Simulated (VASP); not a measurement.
All values below come from LDA (Ceperley-Alder, Perdew-Zunger), VASP's LDA PAW potentials (set 64) (plane waves; VASP).

A VASP calculation is set up with these files.

### KPOINTS
```
K-points
0
Gamma
 9 9 9
```

File POSCAR:
```
Be2C
1
    0.0000000000     2.0791527866     2.0791527866
    2.0791527866    -0.0000000000     2.0791527866
    2.0791527866     2.0791527866     0.0000000000
Be C
2 1
Direct
  0.2500000000   0.2500000000   0.2500000000
  0.7500000000   0.7500000000   0.7500000000
  0.0000000000   0.0000000000   0.0000000000
```

INCAR:
```
# general
SYSTEM  = Be2C
PREC    = Accurate
ENCUT   = 620
LREAL   = F
LASPH   = T

# electronic loop
EDIFF   = 1E-6
NELM    = 100
ALGO    = Normal

# smearing
ISMEAR  = 0
SIGMA   = 0.05

# ions
IBRION  = 2
NSW     = 40
ISIF    = 3
EDIFFG  = -0.02
PSTRESS = 200

# output
LWAVE   = F
LCHARG  = F
```

POTCAR, in this order: Be C (LDA.64 set). Program: vasp_std.

The run wrote:

### OUTCAR
```
 ion  position               nearest neighbor table
   1  0.250  0.250  0.250-   3 1.80   3 1.80   3 1.80   3 1.80   2 2.08   2 2.08   2 2.08   2 2.08
                             2 2.08   2 2.08
   2  0.750  0.750  0.750-   3 1.80   3 1.80   3 1.80   3 1.80   1 2.08   1 2.08   1 2.08   1 2.08
                             1 2.08   1 2.08
   3  0.000  0.000  0.000-   2 1.80   2 1.80   2 1.80   1 1.80   2 1.80   1 1.80   1 1.80   1 1.80
  LATTYP: Found a face centered cubic cell.
 ALAT       =     4.1583055732
 Subroutine PRICEL returns:
 Original cell was already a primitive cell.
 Subroutine GETGRP returns: Found 48 space group operations
The static configuration has the point symmetry O_h .
The dynamic configuration has the point symmetry O_h .
 Subroutine INISYM returns: Found 48 space group operations
 Subroutine IBZKPT returns following result:
 Found     35 irreducible k-points:

 Following reciprocal coordinates:
            Coordinates               Weight
  0.000000  0.000000  0.000000      1.000000
  0.111111  0.000000  0.000000      8.000000
  0.222222  0.000000  0.000000      8.000000
  0.333333  0.000000  0.000000      8.000000
  0.444444  0.000000  0.000000      8.000000
  0.111111  0.111111  0.000000      6.000000
  0.222222  0.111111  0.000000     24.000000
  0.333333  0.111111  0.000000     24.000000
  0.444444  0.111111  0.000000     24.000000
 -0.444444  0.111111  0.000000     24.000000
 -0.333333  0.111111  0.000000     24.000000
 -0.222222  0.111111  0.000000     24.000000
 -0.111111  0.111111  0.000000     12.000000
  0.222222  0.222222  0.000000      6.000000
  0.333333  0.222222  0.000000     24.000000
  0.444444  0.222222  0.000000     24.000000
 -0.444444  0.222222  0.000000     24.000000
 -0.333333  0.222222  0.000000     24.000000
 -0.222222  0.222222  0.000000     12.000000
  0.333333  0.333333  0.000000      6.000000
  0.444444  0.333333  0.000000     24.000000
 -0.444444  0.333333  0.000000     24.000000
 -0.333333  0.333333  0.000000     12.000000
  0.444444  0.444444  0.000000      6.000000
 -0.444444  0.444444  0.000000     12.000000
  0.333333  0.222222  0.111111     24.000000
  0.444444  0.222222  0.111111     48.000000
 -0.444444  0.222222  0.111111     48.000000
  0.444444  0.333333  0.111111     24.000000
 -0.444444  0.333333  0.111111     48.000000
 -0.333333  0.333333  0.111111     48.000000
 -0.222222  0.333333  0.111111     24.000000
 -0.444444  0.444444  0.111111     24.000000
 -0.333333  0.444444  0.111111     24.000000
 -0.333333  0.444444  0.222222     24.000000
   k-points           NKPTS =     35   k-points in BZ     NKDIM =     35   number of bands    NBANDS=      8
   number of dos      NEDOS =    301   number of ions     NIONS =      3
   total plane-waves  NPLWV =  13824
   dimension x,y,z NGX =    24 NGY =   24 NGZ =   24
   dimension x,y,z NGXF=    48 NGYF=   48 NGZF=   48
   ions per type =               2   1
   PREC   = accura    normal or accurate (medium, high low for compatibility)
   ISTART =      0    job   : 0-new  1-cont  2-samecut
   ICHARG =      2    charge: 1-file 2-atom 10-const
   ISPIN  =      1    spin polarized calculation?
   LNONCOLLINEAR =      F non collinear calculations
   LSORBIT =      F    spin-orbit coupling
   INIWAV =      1    electr: 0-lowe 1-rand  2-diag
   ENCUT  =  620.0 eV  45.57 Ry    6.75 a.u.   5.97  5.97  5.97*2*pi/ulx,y,z
   NELM   =    100;   NELMIN=  2; NELMDL= -5     # of ELM steps
   EDIFF  = 0.1E-05   stopping-criterion for ELM
   LREAL  =      F    real-space projection
   NLSPLINE    = F    spline interpolate recip. space projectors
   LMAXMIX     =    2 max onsite mixed and CHGCAR
   VOSKOWN=      0    Vosko Wilk Nusair interpolation
   EDIFFG = -.2E-01   stopping-criterion for IOM
...
```

**OSZICAR**
```
       N       E                     dE             d eps       ncg     rms          rms(c)
DAV:   1     0.431360103965E+01    0.43136E+01   -0.49049E+03   560   0.107E+03
DAV:   2    -0.203617485602E+02   -0.24675E+02   -0.22524E+02   856   0.133E+02
DAV:   3    -0.206987759658E+02   -0.33703E+00   -0.33703E+00   680   0.172E+01
DAV:   4    -0.206999062927E+02   -0.11303E-02   -0.11303E-02   904   0.102E+00
DAV:   5    -0.206999076107E+02   -0.13180E-05   -0.13180E-05   672   0.142E-02    0.590E+00
DAV:   6    -0.194637122612E+02    0.12362E+01   -0.44835E+00   568   0.124E+01    0.239E+00
DAV:   7    -0.193656085062E+02    0.98104E-01   -0.21588E-01   824   0.343E+00    0.134E+00
DAV:   8    -0.193425345194E+02    0.23074E-01   -0.16312E-02   568   0.125E+00    0.132E-01
DAV:   9    -0.193425440848E+02   -0.95654E-05   -0.80565E-05   832   0.101E-01    0.942E-02
DAV:  10    -0.193425477920E+02   -0.37072E-05   -0.18695E-05   680   0.392E-02    0.397E-03
DAV:  11    -0.193425473554E+02    0.43660E-06   -0.14891E-06   448   0.792E-03
   1 F= -.17098621E+02 E0= -.17098621E+02  d E =-.170986E+02
```

**OUTCAR**
```
------------------------ aborting loop because EDIFF is reached ----------------------------------------
  FORCE on cell =-STRESS in cart. coord.  units (eV):
  Direction    XX          YY          ZZ          XY          YZ          ZX
  --------------------------------------------------------------------------------------
  Total        2.2435510      2.2435510      2.2435510     -0.0000000     -0.0000000     -0.0000000
  in kB      199.9665312    199.9665312    199.9665312     -0.0000000     -0.0000000     -0.0000000
  external PRESSURE =      -0.0334688 kB  Pullay stress =     200.0000000 kB
  volume of cell :       17.98
      direct lattice vectors                 reciprocal lattice vectors
     0.000000000  2.079152787  2.079152787    -0.240482567  0.240482567  0.240482567
     2.079152787  0.000000000  2.079152787     0.240482567 -0.240482567  0.240482567
     2.079152787  2.079152787  0.000000000     0.240482567  0.240482567 -0.240482567
  FREE ENERGIE OF THE ION-ELECTRON SYSTEM (eV)
  ---------------------------------------------------
  free  energy   TOTEN  =       -19.3425473554 eV

  energy  without entropy=      -19.3425473554  energy(sigma->0) =      -19.34254736
  enthalpy is  TOTEN    =       -17.0986208791 eV   P V=        2.2439264763

 reached required accuracy - stopping structural energy minimisation
```
(Selected blocks of OUTCAR.)

The compound is Be2C in the antifluorite structure. It was relaxed first under an external pressure of 20 GPa.
